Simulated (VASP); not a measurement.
Output of a VASP run:

### OSZICAR
```
...
DAV:   8    -0.215916799969E+02    0.12819E+00   -0.37481E-01  6489   0.843E+00    0.838E-01
DAV:   9    -0.215906913162E+02    0.98868E-03   -0.15671E-02  5070   0.136E+00    0.261E-01
DAV:  10    -0.215901260761E+02    0.56524E-03   -0.10672E-03  5825   0.247E-01    0.127E-01
DAV:  11    -0.215900472362E+02    0.78840E-04   -0.17557E-04  5195   0.110E-01    0.458E-02
DAV:  12    -0.215900372594E+02    0.99768E-05   -0.72645E-05  5345   0.620E-02    0.390E-02
DAV:  13    -0.215900290024E+02    0.82570E-05   -0.28497E-05  5148   0.840E-02    0.342E-03
DAV:  14    -0.215900290502E+02   -0.47742E-07   -0.10916E-06  3340   0.932E-03
   3 F= -.21590029E+02 E0= -.21565162E+02  d E =-.174860E+00
       N       E                     dE             d eps       ncg     rms          rms(c)
DAV:   1    -0.215944235910E+02   -0.43946E-02   -0.88113E-02  5080   0.481E+00    0.823E-01
DAV:   2    -0.215916609491E+02    0.27626E-02   -0.18301E-02  5080   0.219E+00    0.241E-01
DAV:   3    -0.215906856448E+02    0.97530E-03   -0.32807E-03  6101   0.710E-01    0.118E-01
DAV:   4    -0.215905682631E+02    0.11738E-03   -0.51016E-04  5350   0.319E-01    0.479E-02
DAV:   5    -0.215905617590E+02    0.65041E-05   -0.30977E-05  5120   0.671E-02    0.137E-02
DAV:   6    -0.215905590602E+02    0.26988E-05   -0.90421E-06  5265   0.278E-02    0.497E-03
DAV:   7    -0.215905590747E+02   -0.14543E-07   -0.23007E-07  2535   0.570E-03
   4 F= -.21590559E+02 E0= -.21565873E+02  d E =-.175390E+00
       N       E                     dE             d eps       ncg     rms          rms(c)
DAV:   1    -0.215913758597E+02   -0.81680E-03   -0.18508E-02  5075   0.221E+00    0.380E-01
DAV:   2    -0.215907960665E+02    0.57979E-03   -0.38699E-03  5080   0.101E+00    0.111E-01
DAV:   3    -0.215905887622E+02    0.20730E-03   -0.69238E-04  6101   0.327E-01    0.544E-02
DAV:   4    -0.215905642220E+02    0.24540E-04   -0.10716E-04  5350   0.146E-01    0.216E-02
DAV:   5    -0.215905628541E+02    0.13679E-05   -0.65776E-06  5080   0.305E-02    0.616E-03
DAV:   6    -0.215905622633E+02    0.59085E-06   -0.19627E-06  4123   0.130E-02
   5 F= -.21590562E+02 E0= -.21565959E+02  d E =-.175393E+00
       N       E                     dE             d eps       ncg     rms          rms(c)
DAV:   1    -0.215916121699E+02   -0.10493E-02   -0.24266E-02  5075   0.253E+00    0.433E-01
DAV:   2    -0.215908612164E+02    0.75095E-03   -0.51431E-03  5075   0.116E+00    0.129E-01
DAV:   3    -0.215905802014E+02    0.28102E-03   -0.92127E-04  6096   0.378E-01    0.615E-02
DAV:   4    -0.215905486702E+02    0.31531E-04   -0.13940E-04  5345   0.164E-01    0.245E-02
DAV:   5    -0.215905470367E+02    0.16335E-05   -0.89244E-06  5115   0.346E-02    0.701E-03
DAV:   6    -0.215905461787E+02    0.85796E-06   -0.28878E-06  4420   0.156E-02
   6 F= -.21590546E+02 E0= -.21565848E+02  d E =0.160846E-04
       N       E                     dE             d eps       ncg     rms          rms(c)
DAV:   1    -0.215909429514E+02   -0.39591E-03   -0.82807E-03  5075   0.148E+00    0.252E-01
DAV:   2    -0.215906848543E+02    0.25810E-03   -0.17313E-03  5080   0.672E-01    0.744E-02
DAV:   3    -0.215905915558E+02    0.93299E-04   -0.31005E-04  6101   0.219E-01    0.359E-02
DAV:   4    -0.215905805332E+02    0.11023E-04   -0.47715E-05  5350   0.969E-02    0.146E-02
DAV:   5    -0.215905798939E+02    0.63928E-06   -0.29699E-06  5020   0.204E-02
   7 F= -.21590580E+02 E0= -.21565937E+02  d E =-.176306E-04
```

### OUTCAR
```
------------------------ aborting loop because EDIFF is reached ----------------------------------------
  FORCE on cell =-STRESS in cart. coord.  units (eV):
  Direction    XX          YY          ZZ          XY          YZ          ZX
  --------------------------------------------------------------------------------------
  Total       -0.0041429     -0.0041429     -0.0041429      0.0000000      0.0000000      0.0000000
  in kB       -0.4037885     -0.4037885     -0.4037885      0.0000000      0.0000000      0.0000000
  external PRESSURE =      -0.4037885 kB  Pullay stress =       0.0000000 kB
  volume of cell :       16.44
      direct lattice vectors                 reciprocal lattice vectors
     0.000000000  2.018111993  2.018111993    -0.247756320  0.247756320  0.247756320
     2.018111993  0.000000000  2.018111993     0.247756320 -0.247756320  0.247756320
     2.018111993  2.018111993  0.000000000     0.247756320  0.247756320 -0.247756320
  FREE ENERGIE OF THE ION-ELECTRON SYSTEM (eV)
  ---------------------------------------------------
  free  energy   TOTEN  =       -21.5905798939 eV

  energy  without entropy=      -21.5412936879  energy(sigma->0) =      -21.56593679

 reached required accuracy - stopping structural energy minimisation
```
(Selected blocks of OUTCAR.)

### POSCAR
```
VN
1
    0.0000000000     2.0836620000     2.0836620000
    2.0836620000     0.0000000000     2.0836620000
    2.0836620000     2.0836620000     0.0000000000
V N
1 1
Direct
  0.0000000000   0.0000000000   0.0000000000
  0.5000000000   0.5000000000   0.5000000000
```

Q: Reconstruct the remaining input files.

A: One answer among several that fit: the input of the run itself, LDA (Ceperley-Alder, Perdew-Zunger), plane waves, VASP's LDA PAW potentials (set 64).

### KPOINTS
```
Automatic mesh
0
Gamma
18 18 18
0 0 0
```

### INCAR
```
EDIFFG = -0.01   ! ionic stop
SIGMA = 0.1
EDIFF = 1E-6   ! SCF stop (eV)
IBRION = 2   ! conjugate gradients
LCHARG = .FALSE.
PREC = Accurate
SYSTEM = VN
NELM = 100   ! most electronic steps
NSW = 50   ! most ionic steps
LASPH = .TRUE.
ISMEAR = -1   ! Fermi-Dirac
ISIF = 3
ALGO = Normal
ENCUT = 400   ! plane-wave cut-off (eV)
LREAL = .FALSE.   ! projection in real space or not
LMAXMIX = 4   ! l cut-off of mixed one-centre charges
LWAVE = .FALSE.
```

POTCAR, in this order: V_sv N (LDA.64 set). Program: vasp_std.

At this cut-off the stress carries a Pulay error, which pulls relaxed volumes low. Energy and stress use the plane-wave basis of the starting cell.

The structure is a typed VN crystal (Fm-3m). This run relaxes it. Symmetry was kept, so distortions that lower it aren't found. The run is one of a series of settings (EDIFFG = -0.01, IBRION = 2, ISIF = 3, NSW = 50 against the base run), some of them coarse on purpose. The run is not spin-polarised, so no magnetic state was tried. VASP warned that the highest band is occupied, so more bands are needed.
